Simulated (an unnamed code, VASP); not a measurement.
# SiTe2: VASP beside the unnamed code

Wanted: the spread between two codes on one cell, functional and k mesh. The cell is generated by rule, not measured, and may not be a known phase. The cell is taken from a series of runs on this material, whose earlier steps may have relaxed, scaled, displaced or heated it; both programs get it as it stands.

Calculated with the unnamed code; plane waves, with VASP 6.6.1 beside it; r2SCAN.

The structure was built from a prototype and need not be the compound's stable phase.

### 1. The starting structure

Symmetry: Pmn2_1, No. 31, orthorhombic system. Conventional cell: a = 4.022 Å, b = 6.484 Å, c = 6.484 Å, α = 90.00°, β = 90.00°, γ = 90.00°. Si has 5 Te at 2.45 to 2.85 Å nearest. Nearest to Te lie 2 Si at 2.67 Å. Te has 3 Si at 2.45 to 2.85 Å nearest. Farther neighbours and most contacts between anions are not listed.

### 2. The unnamed code: single point, r2SCAN, pair 1

The unnamed code runs on its default PAW (the set named soft_2) files.

With cell and atoms fixed, the geometry can't cause a difference; cores, projectors, grids and the points listed under the comparison can.

Contents of input.yaml:

```yaml
crystal:
  lattice:
    - [6.4836180842, 0.0, 0.0]
    - [0.0, 6.4836180842, 0.0]
    - [0.0, 0.0, 4.0218749053]
  atoms:
    - { symbol: Si, position: [-0.0659143751, -0.0217358054, 0.0] }
    - { symbol: Si, position: [0.4340856249, 0.5217358054, 0.5] }
    - { symbol: Te, position: [0.309261009, 0.2807886319, 0.0] }
    - { symbol: Te, position: [0.705246869, 0.6767744919, 0.0] }
    - { symbol: Te, position: [0.809261009, 0.2192113681, 0.5] }
    - { symbol: Te, position: [0.205246869, 0.8232255081, 0.5] }
kpoints:
  mp_grid: { grid: [6, 6, 12] }
hamiltonian:
  xc: r2scan
scf:
  occupations: { method: methfessel_paxton, width: 0.2 }
output:
  forces: true
  stress: true
  eigenvalues: true
```

On the command line:

```
dft run input.yaml --threads 8 --pin off --max-ram 14336MiB --backend cpu --events-out ev --progress --plain --runs-dir out
```

Numbers of over 12 decimals in the logs are rounded to 6 here.

What it wrote:

```text
Engine: dft, aarch64-unknown-linux-gnu
Pseudopotentials: kind: paw
Pseudopotential: Si, paw, valence charge 4, recommended cutoff 500 eV (meta_gga), Si.paw
Pseudopotential: Te, paw, valence charge 16, recommended cutoff 500 eV (meta_gga), Te.paw
Functional definition: r2SCAN
  parameter k0 = 0.174
  parameter k1 = 0.065
  parameter a1 = 4.9479
  exchange = r2scan_x(k0 = k0, k1 = k1, a1 = a1)
  correlation = r2scan_c
Crystal: 6 atoms, lattice volume = 169.069 Å³
Basis set: ecut = 500 eV, 4307 PW (Γ), exchange–correlation on 192×192×120 points (64 copies of the dense FFT grid, shifted against one another)
Bands: 44, of which v1, the nominal top of the filled ones, is band 36 counted from 1 (35 counted from 0)
Symmetry: 4 space group operations
Space group: Pmn21 (ITA 31), of the structure as read, at distance tolerance 5.5e-5 Å
k-points: 112 of 432 (time reversal used)
Non-local potential: Si, projectors of the file, l = 0: 2, l = 1: 2, l = 2: 2
Non-local potential: Te, projectors of the file, l = 0: 2, l = 1: 2, l = 2: 2, l = 3: 2
PAW form: soft (Blöchl's): semilocal exchange-correlation on the pseudo side does not see the compensation charge
PAW frozen core: Si, regenerated for the run's functional (the file was generated under x = pbe(κ = 0.804, μ = 0.219515), c = pbe(β = 0.066725))
PAW frozen core: Te, regenerated for the run's functional (the file was generated under x = pbe(κ = 0.804, μ = 0.219515), c = pbe(β = 0.066725))
PAW one-centre angular grid: Si, 302 points (default); XC on 160 Gauss nodes
PAW one-centre angular grid: Te, 590 points (default); XC on 160 Gauss nodes
Initial density: superposition of atomic densities (neutral atoms: chi_scale 0, normalization atom), corrected by the library's trained network
Initial wavefunctions: pseudopotential atomic-orbital guess
Functional: x = r2scan, c = r2scan; τ floored in thin density (d = 2e-4 eV/Å³)
SCF iter   1: F=—  HF=-29255.761564 eV  |F-HF|=—  |Δ(HF+E_count)|=         —  Δρ=5.52e-3  dr2=1.03e-1  dr2_τ=1.04e-2  ethr=1.77e-3  ⟨swp⟩=7.3  Hψ=20752  notcnv=0
preconditioner: auto → Kerker (q_TF=auto, 2.366 Å⁻¹)  [metal: Δε(μ)=0.021 eV  Ē_g=8.760 eV  σ=0.200 eV  W_gap=0.09  n_scr=38 (ndim 8)  ℏωp=16.2 eV  f_vac=0.002  D(μ)=2.70/eV (n_scr^D=10)]
SCF iter   2: F=—  HF=-29255.796369 eV  |F-HF|=—  |Δ(HF+E_count)|=   3.48e-2  S|Δr|=    0.00e0  Δρ=3.37e-3  dr2=3.43e-2  dr2_τ=1.21e-4  ethr=1.43e-4  ⟨swp⟩=2.2  Hψ=6799  notcnv=0
SCF iter   3: F=—  HF=-29255.791275 eV  |F-HF|=—  |Δ(HF+E_count)|=   5.09e-3  S|Δr|=    0.00e0  Δρ=6.26e-4  dr2=8.77e-4  dr2_τ=1.62e-5  ethr=4.77e-5  ⟨swp⟩=2.0  Hψ=6063  notcnv=0
SCF iter   4: F=—  HF=-29255.791362 eV  |F-HF|=—  |Δ(HF+E_count)|=   8.64e-5  S|Δr|=    0.00e0  Δρ=2.81e-4  dr2=2.85e-4  dr2_τ=1.58e-6  ethr=1.22e-6  ⟨swp⟩=2.0  Hψ=6573  notcnv=0
SCF iter   5: F=—  HF=-29255.791397 eV  |F-HF|=—  |Δ(HF+E_count)|=   3.57e-5  S|Δr|=    0.00e0  Δρ=1.04e-4  dr2=4.99e-5  dr2_τ=3.46e-7  ethr=3.95e-7  ⟨swp⟩=2.1  Hψ=5711  notcnv=0
SCF iter   6: F=—  HF=-29255.791426 eV  |F-HF|=—  |Δ(HF+E_count)|=   2.88e-5  S|Δr|=    0.00e0  Δρ=3.58e-5  dr2=4.21e-6  dr2_τ=3.48e-8  ethr=6.92e-8  ⟨swp⟩=2.0  Hψ=6477  notcnv=0
SCF iter   7: F=—  HF=-29255.791427 eV  |F-HF|=—  |Δ(HF+E_count)|=   1.10e-6  S|Δr|=    0.00e0  Δρ=1.30e-5  dr2=3.31e-7  dr2_τ=5.64e-9  ethr=5.85e-9  ⟨swp⟩=2.1  Hψ=6385  notcnv=0
SCF iter   8: F=-29255.791427 eV  HF=-29255.791427 eV  |F-HF|=3.77e-9  |Δ(HF+E_count)|=   6.54e-8  S|Δr|=    0.00e0  Δρ=4.31e-6  dr2=4.75e-8  dr2_τ=5.17e-10  ethr=1.39e-10  ⟨swp⟩=11.4  Hψ=22299  notcnv=0
SCF 1 converged in 8 iterations: F = -29255.791427 eV  dr2 = 4.75e-8
  greatest PAW one-centre occupation: 0.997 electrons in one spin orbital (limit 2), on the Te atom at site 2 (counted from 0), in its partial waves of l = 2
SCF converged after 8 iterations
Stability not checked: this state was not tested for a lower state beside it, because cold or Methfessel-Paxton smearing, or corrected tetrahedra, fill the levels in a way that the test cannot read (fill_not_monotonic; see scf.lower_state_search)
Free energy (F): -29255.791427 eV
Harris-Foulkes:  -29255.791427 eV  (|F-HF|=3.77e-9)
Internal energy: -29255.792271 eV  (E = F + TS)
E sigma→0 (E₀):  -29255.791638 eV
Entropy (-TS):   0.000844 eV (0.141 meV/atom)
Fermi energy:    8.469148 eV
--- Per-component energies (eV) ---
  E_band       = -1082.640924
  E_kinetic    = 801.976780
  E_local      = -5269.472403  (includes V_loc(G=0)·N_el)
  E_nonlocal   = -1193.213030
  E_hartree    = 3331.273905
  E_xc         = -562.909180
  E_vxc        = -545.522662  (∫ρ·V_xc dr)
  E_paw        = -19784.055349  (= ΣΔE_a)
  E_vpaw       = -1570.302041  (= ΣTr[D̂ρ^β])
  E_aug_tail   = -0.000141  (compensation charges beyond the density's cutoff)
  E_vtau       = 31.342272  (kinetic-family band-sum trace: ∫τ·v_τ [+ j·A + Jᵃ·Aᵃ] dr)
  E_ewald      = -6580.379409
  E_core_change = 0.986556  (= ΣΔE_core)
  E_smearing   = 0.000844  (= −TS)
  E_closure    = -0.000000  (closes the sum)
  Σ components = -29255.791427   (vs F -29255.791427, Δ=0.00e0)
--- Forces (eV/Å), atoms counted from 1 ---
  atom   1  Si     0.38336425     0.75530093     0.00000000
  atom   2  Si     0.38336425    -0.75530093     0.00000000
  atom   3  Te     0.29822247     0.35573753     0.00000000
  atom   4  Te    -0.68162922    -0.94613794     0.00000000
  atom   5  Te     0.29822247    -0.35573753     0.00000000
  atom   6  Te    -0.68162922     0.94613794     0.00000000
  max |Σ_I F_I| component: 8.50e-5 eV/Å
--- Stress (GPa, compression-positive) ---
        2.351795       0.000000       0.000000
        0.000000       3.121931       0.000000
        0.000000       0.000000      -0.756528
  P = ⅓ Tr σ = 1.5724 GPa (15.724 kbar)
--- Band table (eV; the first three rows and the last of 112) ---
  k-point 0: bands = [... 32 lower, 7.4724, 7.6207, 7.9631, 8.6225, 9.0569, 9.2086, 10.4694, 10.8159, ... 4 higher]
  k-point 1: bands = [... 32 lower, 6.9370, 8.0537, 8.1434, 8.7316, 9.1209, 9.3521, 10.5669, 11.0731, ... 4 higher]
  k-point 2: bands = [... 32 lower, 6.0730, 8.0018, 8.3515, 8.7190, 8.8562, 10.1476, 10.8346, 11.5776, ... 4 higher]
  k-point 111: bands = [... 32 lower, 7.2221, 7.2221, 7.4720, 7.4720, 8.3028, 8.3028, 11.1113, 11.1113, ... 4 higher]
```

It took 30 s on 8 threads of Arm Neoverse N1, shared host; peak memory 1.3 GiB.

The run ends at a pressure of 1.57 GPa, with forces up to 1.2 eV/Å.

### 3. VASP: single point, r2SCAN, pair 1

The same cell, functional, mesh and smearing now go to VASP, with its own data sets.

Lines of VASP's logs that name or quote its potential files are left out.

Contents of INCAR:

```
SYSTEM = SiTe2
PREC = Accurate
ENCUT = 550
EDIFF = 1E-06
NELM = 120
ISMEAR = 1
SIGMA = 0.2
LREAL = .FALSE.
ALGO = Normal
METAGGA = R2SCAN
LASPH = .TRUE.
NBANDS = 22
LORBIT = 11
LWAVE = .FALSE.
LCHARG = .FALSE.
ISIF = 2
GGA_COMPAT = .FALSE.
LMIXTAU = .TRUE.
KPAR = 2
```

Contents of POSCAR:

```
SiTe2
1.0
    6.4836180842      0.0000000000      0.0000000000
    0.0000000000      6.4836180842      0.0000000000
    0.0000000000      0.0000000000      4.0218749053
Si Te
2 4
Direct
    0.9340856249      0.9782641946      0.0000000000
    0.4340856249      0.5217358054      0.5000000000
    0.3092610090      0.2807886319      0.0000000000
    0.7052468690      0.6767744919      0.0000000000
    0.8092610090      0.2192113681      0.5000000000
    0.2052468690      0.8232255081      0.5000000000
```

Contents of KPOINTS:

```
Automatic mesh
0
Gamma
6 6 12
0 0 0
```

The projector-augmented-wave data sets are Si and Te (PBE family, release 64).

On the command line:

```
mpirun -np 2 vasp_std
```

What it wrote:

```text
[banner, memory and clock lines left out]
running    2 mpi-ranks, on    1 nodes
 distrk:  each k-point on    1 cores,    2 groups
 distr:  one band on    1 cores,    1 groups

 POSCAR found type information on POSCAR SiTe
 POSCAR found :  2 types and       6 ions
|                                                                             |
|               ----> ADVICE to this user running VASP <----                  |
|                                                                             |
|     You enforced a specific xc type in the INCAR file but a different       |
|     [... a line on the potential file left out ...]
|     I HOPE YOU KNOW WHAT YOU ARE DOING!                                     |
|                                                                             |

 LDA part: xc-table for (None), standard interpolation
 POSCAR, INCAR and KPOINTS ok, starting setup
 FFT: planning ... GRIDC
 FFT: planning ... GRID_SOFT
 FFT: planning ... GRID
 WAVECAR not read
 entering main loop
       N       E                     dE             d eps       ncg     rms          rms(c)
DAV:   1     0.421205493299E+02    0.42121E+02   -0.12493E+04  4928   0.127E+03
DAV:   2    -0.111563362971E+03   -0.15368E+03   -0.14689E+03  6348   0.181E+02
DAV:   3    -0.122365207557E+03   -0.10802E+02   -0.10379E+02  6234   0.495E+01
DAV:   4    -0.122610634008E+03   -0.24543E+00   -0.24458E+00  6030   0.867E+00
DAV:   5    -0.122618009660E+03   -0.73757E-02   -0.73740E-02  6800   0.155E+00    0.122E+01
DAV:   6    -0.119062830644E+03    0.35552E+01   -0.34589E-01  5534   0.466E+00    0.875E+00
DAV:   7    -0.115401193578E+03    0.36616E+01   -0.17661E+00  5816   0.692E+00    0.426E+00
DAV:   8    -0.117164712781E+03   -0.17635E+01   -0.47987E-01  5318   0.473E+00    0.674E-01
DAV:   9    -0.117499475247E+03   -0.33476E+00   -0.12611E-01  5774   0.248E+00    0.505E-01
DAV:  10    -0.117545873178E+03   -0.46398E-01   -0.54958E-02  5336   0.201E+00    0.273E-01
DAV:  11    -0.117550642313E+03   -0.47691E-02   -0.80915E-03  5438   0.678E-01    0.238E-01
DAV:  12    -0.117553269132E+03   -0.26268E-02   -0.62972E-04  6080   0.191E-01    0.166E-01
DAV:  13    -0.117553418663E+03   -0.14953E-03   -0.38918E-04  5474   0.171E-01    0.113E-01
DAV:  14    -0.117554349574E+03   -0.93091E-03   -0.31520E-04  5216   0.153E-01    0.462E-02
DAV:  15    -0.117554404586E+03   -0.55011E-04   -0.27327E-05  6116   0.414E-02    0.288E-02
DAV:  16    -0.117554611780E+03   -0.20719E-03   -0.78475E-05  5156   0.770E-02    0.872E-03
DAV:  17    -0.117554612943E+03   -0.11630E-05   -0.69387E-06  5894   0.210E-02    0.117E-02
DAV:  18    -0.117554622566E+03   -0.96229E-05   -0.31169E-06  4394   0.140E-02    0.245E-03
DAV:  19    -0.117554625314E+03   -0.27483E-05   -0.18327E-06  3194   0.126E-02    0.213E-03
DAV:  20    -0.117554625280E+03    0.33496E-07   -0.14015E-07  2788   0.278E-03
   1 F= -.11755463E+03 E0= -.11755490E+03  d E =0.834896E-03
```

From OUTCAR (step 3):

```text
ion  position               nearest neighbor table
   1  0.934  0.978  0.000-   4 2.45   5 2.67   5 2.67   6 2.85   6 2.85   3 3.12
   2  0.434  0.522  0.500-   6 2.45   3 2.67   3 2.67   4 2.85   4 2.85   5 3.12
   3  0.309  0.281  0.000-   2 2.67   2 2.67   1 3.12   4 3.63   6 3.65   6 3.65
   4  0.705  0.677  0.000-   1 2.45   2 2.85   2 2.85   3 3.63   5 3.65   5 3.65
   5  0.809  0.219  0.500-   1 2.67   1 2.67   2 3.12   6 3.63   4 3.65   4 3.65
   6  0.205  0.823  0.500-   2 2.45   1 2.85   1 2.85   5 3.63   3 3.65   3 3.65

  LATTYP: Found a simple tetragonal cell.
 ALAT       =     6.4836180842
 C/A-ratio  =     0.6203133579

 Subroutine GETGRP returns: Found  4 space group operations
 (whereof  2 operations were pure point group operations)

The static configuration has the point symmetry C_1h.
 The point group associated with its full space group is C_2v.

 Found    112 irreducible k-points:

   k-points           NKPTS =    112   k-points in BZ     NKDIM =    112   number of bands    NBANDS=     22

   dimension x,y,z NGX =    50 NGY =   50 NGZ =   32
   dimension x,y,z NGXF=   100 NGYF=  100 NGZF=   64

   ENCUT  =  550.0 eV  40.42 Ry    6.36 a.u.  12.40 12.40  7.69*2*pi/ulx,y,z

   NELECT =      32.0000    total number of electrons

 k-points in reciprocal lattice and weights: Automatic mesh
   0.00000000  0.00000000  0.00000000       0.002
   0.16666667  0.00000000  0.00000000       0.005
   0.00000000  0.16666667  0.00000000       0.005
   0.33333333  0.00000000  0.00000000       0.005
   0.00000000  0.33333333  0.00000000       0.005
   0.50000000  0.00000000  0.00000000       0.002
   0.00000000  0.50000000  0.00000000       0.002
   0.16666667  0.16666667  0.00000000       0.009
   0.33333333  0.16666667  0.00000000       0.009
[...]
-0.33333333  0.50000000  0.50000000       0.005
   0.50000000  0.50000000  0.50000000       0.002

 average (electrostatic) potential at core
       1 -87.4064       2 -87.4064       3 -93.3145       4 -93.2763       5 -93.3145
       6 -93.2763

 E-fermi :   6.1180

 k-point     1 :       0.0000    0.0000    0.0000
  band No.  band energies     occupation
    ...
     11       3.9942      2.00000
     12       4.7511      2.00000
     13       5.1221      2.00000
     14       5.2761      2.00000
     15       5.6173      2.00228
     16       6.2781      0.01983
     17       6.7016     -0.00029
     18       6.8646     -0.00000
     19       8.1094     -0.00000
     20       8.4602     -0.00000
    ...

 k-point     2 :       0.1667    0.0000    0.0000
  band No.  band energies     occupation
    ...
     12       4.4606      2.00000
     13       5.1723      2.00000
     14       5.3912      2.00000
     15       5.6319      2.00314
     16       6.1186      0.99556
     17       6.5751     -0.00573
     18       6.7305     -0.00013
     19       8.3086     -0.00000
     20       8.4043     -0.00000
     21       8.6694     -0.00000
    ...

 k-point     3 :       0.0000    0.1667    0.0000
  band No.  band energies     occupation
    ...
     12       4.4239      2.00000
     13       4.9923      2.00000
     14       5.5146      2.00017
     15       5.5248      2.00023
     16       6.0655      1.42832
     17       6.5293     -0.01328
     18       6.9128     -0.00000
     19       8.0268     -0.00000
     20       8.5466     -0.00000
     21       8.7448     -0.00000
    ...

  Total        2.4882133      3.3404668     -0.7708982      0.0000000      0.0000000      0.0000000
  in kB       23.5795105     31.6558757     -7.3054037      0.0000000      0.0000000      0.0000000
  external PRESSURE =      15.9766608 kB  Pullay stress =       0.0000000 kB

  energy-cutoff  :      550.00
  volume of cell :      169.07
      direct lattice vectors                 reciprocal lattice vectors
     6.483618084  0.000000000  0.000000000     0.154234871  0.000000000  0.000000000
     0.000000000  6.483618084  0.000000000     0.000000000  0.154234871  0.000000000
     0.000000000  0.000000000  4.021874905     0.000000000  0.000000000  0.248640254

 POSITION                                       TOTAL-FORCE (eV/Angst)
 -----------------------------------------------------------------------------------
      6.05625      6.34269      0.00000         0.395744      0.755742      0.000000
      2.81445      3.38274      2.01094         0.395744     -0.755742      0.000000
      2.00513      1.82053      0.00000         0.290862      0.342136      0.000000
      4.57255      4.38795      0.00000        -0.686606     -0.955315      0.000000
      5.24694      1.42128      2.01094         0.290862     -0.342136      0.000000
      1.33074      5.33748      2.01094        -0.686606      0.955315      0.000000
 -----------------------------------------------------------------------------------
    total drift:                                0.000171     -0.000000      0.000000

  FREE ENERGIE OF THE ION-ELECTRON SYSTEM (eV)
  ---------------------------------------------------
  free  energy   TOTEN  =      -117.5546252803 eV

  energy  without entropy=     -117.5554601768  energy(sigma->0) =     -117.55490358

 total charge
# of ion       s       p       d       tot
------------------------------------------
    1        0.789   0.730   0.000   1.519
    2        0.789   0.730   0.000   1.519
    3        1.410   1.932   0.041   3.383
    4        1.399   2.000   0.046   3.445
    5        1.410   1.932   0.041   3.383
    6        1.399   2.000   0.046   3.445
--------------------------------------------------
tot          7.196   9.323   0.173  16.692

[... 3 further parts left out ...]
```

The run ends at a pressure of 1.60 GPa, with forces up to 1.2 eV/Å.

### 4. Comparison

Known differences besides the potentials themselves: VASP keeps PBE cores, the unnamed code makes them for the functional; the data sets hold 72 valence electrons in the unnamed code (on its default PAW (the set named soft_2) files) and 32 in VASP; the cutoff is 500 eV in the unnamed code and 550 eV in VASP. Total energies have different zeros and are not compared.

Compared:

| quantity | unnamed code | VASP | difference |
| --- | --- | --- | --- |
| pressure (GPa) | 1.57 | 1.60 | -0.03 |

Forces (eV/Å; atoms numbered as in POSCAR):

| atom | unnamed code x, y, z | VASP x, y, z |
| --- | --- | --- |
| Si1 | 0.383, 0.755, 0.000 | 0.396, 0.756, 0.000 |
| Si2 | 0.383, -0.755, 0.000 | 0.396, -0.756, 0.000 |
| Te3 | 0.298, 0.356, 0.000 | 0.291, 0.342, 0.000 |
| Te4 | -0.682, -0.946, 0.000 | -0.687, -0.955, 0.000 |
| Te5 | 0.298, -0.356, 0.000 | 0.291, -0.342, 0.000 |
| Te6 | -0.682, 0.946, 0.000 | -0.687, 0.955, 0.000 |

The forces differ by 7.5 meV/Å r.m.s., which is 1.5 % of the r.m.s. force of 0.507 eV/Å (both taken over all components).

(Part 1 of 2 ends here.)

[Lines on the potential files, build, host, timing and source positions are cut from VASP's logs without a mark.]

[Logs are printed without paths, hosts, clocks, repeated set-up lines and the standing remarks that a program may print on its own settings, such as how far it seeks lower states.]

[Hosts, paths, dates, database ids (printed as entryN), source tags and the programs' standing remarks are cut or masked in the printed files.]

[VASP runs that did not converge can be left out without a line of their own.]
